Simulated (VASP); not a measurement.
Method: r2SCAN meta-GGA, VASP's PBE PAW potentials (set 64) (plane waves; VASP 6.6.1).

VASP input:

File KPOINTS:
```
Regular mesh
0
Gamma
  7 7 7
```

### INCAR
```
# general
SYSTEM =Mg2Sn
PREC   =Accurate
ENCUT  =400
LREAL  =.FALSE.
LASPH  =.TRUE.

# electronic loop
EDIFF  =1E-7
NELM   =100
ALGO   =Normal
LMAXMIX=4
LMIXTAU=.TRUE.

# smearing
ISMEAR =-5

# functional
METAGGA=R2SCAN

# ions
ISIF   =2

# output
LWAVE  =.FALSE.
LCHARG =.FALSE.
LORBIT =11
NEDOS  =601

# other
LEFG   =.TRUE.
```

File POSCAR:
```
Mg2Sn
1
    0.0000000000     3.3729048866     3.3729048866
    3.3729048866     0.0000000000     3.3729048866
    3.3729048866     3.3729048866     0.0000000000
Mg Sn
2 1
Direct
  0.2500000000   0.2500000000   0.2500000000
  0.7500000000   0.7500000000   0.7500000000
  0.0000000000   0.0000000000   0.0000000000
```

File KPOINTS_OPT:
```
k-points along high-symmetry lines
10
Line-mode
Reciprocal
  0.000000   0.000000   0.000000 ! GAMMA
  0.500000   0.000000   0.500000 ! X

  0.500000   0.000000   0.500000 ! X
  0.625000   0.250000   0.625000 ! U

  0.375000   0.375000   0.750000 ! K
  0.000000   0.000000   0.000000 ! GAMMA

  0.000000   0.000000   0.000000 ! GAMMA
  0.500000   0.500000   0.500000 ! L

  0.500000   0.500000   0.500000 ! L
  0.500000   0.250000   0.750000 ! W

  0.500000   0.250000   0.750000 ! W
  0.500000   0.000000   0.500000 ! X
```

POTCAR, in this order: Mg Sn_d (PBE.64 set). Program: vasp_std.

Unless said otherwise, spin-orbit coupling is left out, though it shifts the bands of the heavy elements here.

**Question.** Predict the energy per atom (σ→0), band gap (over mesh and band path).

**Answer.** 
| Item | Value |
|---|---|
| energy per atom (σ→0) | -11.273 eV/atom |
| band gap (over mesh and band path) | 0.19 eV |

**OSZICAR**
```
...
DAV:  28    -0.338187072411E+02   -0.23693E-05   -0.17878E-07   330   0.610E-03    0.177E-03
DAV:  29    -0.338187080664E+02   -0.82523E-06   -0.51166E-08   280   0.274E-03    0.102E-04
DAV:  30    -0.338187092347E+02   -0.11683E-05   -0.11862E-08   290   0.144E-03    0.204E-04
DAV:  31    -0.338187092755E+02   -0.40884E-07   -0.26350E-09   285   0.644E-04
   1 F= -.33818709E+02 E0= -.33818709E+02  d E =0.000000E+00
       N       E                     dE             ncg
       N       E                     dE             ncg
       N       E                     dE             ncg
```

The compound is Mg2Sn in the antifluorite structure. It was relaxed first.
